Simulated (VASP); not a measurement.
VASP runs on KH (a trial cell in the wurtzite structure, space group P6_3mc) share one base input (PBE GGA, plane waves, VASP's PBE PAW potentials (set 64)) and change the settings named in each case.

INCAR:
```
SYSTEM = KH
PREC = Accurate; ENCUT = 400; LREAL = .FALSE.
LASPH = .TRUE.
EDIFF = 1E-6; NELM = 100; ALGO = Normal
ISMEAR = 0; SIGMA = 0.05
GGA = PE
ISIF = 2
LWAVE = .FALSE.; LCHARG = .FALSE.
```

### KPOINTS
```
Automatic mesh
0
G
 6 6 3
0 0 0
```

File POSCAR:
```
KH
1
    4.2796500000     0.0000000000     0.0000000000
   -2.1398250000     3.7062860000     0.0000000000
    0.0000000000     0.0000000000     7.0090790000
K H
2 2
Direct
  0.6666670000   0.3333330000   0.0000000000
  0.3333330000   0.6666670000   0.5000000000
  0.6666670000   0.3333330000   0.6252000000
  0.3333330000   0.6666670000   0.1252000000
```

POTCAR, in this order: K_sv H (PBE.64 set). Program: vasp_std.

```json
[
 {"change": "base run", "E(σ→0) (eV/atom)": "-2.3520", "irreducible k-points": "14"},
 {"change": "KPOINTS 2×2×1 Monkhorst-Pack mesh", "E(σ→0) (eV/atom)": "?", "irreducible k-points": "?"},
 {"change": "KPOINTS 3×3×2 Monkhorst-Pack mesh", "E(σ→0) (eV/atom)": "?", "irreducible k-points": "?"},
 {"change": "KPOINTS 4×4×2 Monkhorst-Pack mesh", "E(σ→0) (eV/atom)": "-2.3519", "irreducible k-points": "6"},
 {"change": "KPOINTS 5×5×2 Monkhorst-Pack mesh", "E(σ→0) (eV/atom)": "-2.3519", "irreducible k-points": "5"}
]
```

Question: What belongs in the gaps?

Answer: 
- KPOINTS 2×2×1 Monkhorst-Pack mesh, E(σ→0) (eV/atom): -2.3684
- KPOINTS 2×2×1 Monkhorst-Pack mesh, irreducible k-points: 2
- KPOINTS 3×3×2 Monkhorst-Pack mesh, E(σ→0) (eV/atom): -2.3528
- KPOINTS 3×3×2 Monkhorst-Pack mesh, irreducible k-points: 3

The structure was generated: KH was put into the wurtzite type (P6_3mc), which need not be its known phase. The cell was not relaxed at this level.
